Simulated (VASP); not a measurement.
Data:

```xyz
2
Lattice="0.0000 3.0824 2.9722 3.1001 0.0000 2.9722 3.1001 3.0824 0.0000" Properties=species:S:1:pos:R:3 pbc="T T T"
Hg     0.0000     0.0000     0.0000
Se     1.6296     1.5412     1.4861
```

Computed with PBE GGA, VASP's PBE PAW potentials (set 64) (plane waves; VASP). Settings: 400 eV cut-off, 7×7×7 Γ-centred mesh, Gaussian smearing of 0.050 eV, potentials Hg Se.

Unless said otherwise, spin-orbit coupling is left out, though it shifts the bands of the heavy elements here.

Q: What does the run give for the energy per atom (σ→0), pressure, band gap (on the k-mesh) with the smallest direct gap where there is one?

A: 
| Property | Value |
|---|---|
| band gap (on the k-mesh) | 0.09 eV |
| smallest direct gap (on the k-mesh) | 0.09 eV |
| energy per atom (σ→0) | -2.006 eV/atom |
| pressure | 4.35 GPa |

The absolute energy has meaning only against runs of the same code, potentials and settings.

The compound is HgSe in the zinc blende structure. The cell was not relaxed at this level, atoms are displaced from their ideal sites.
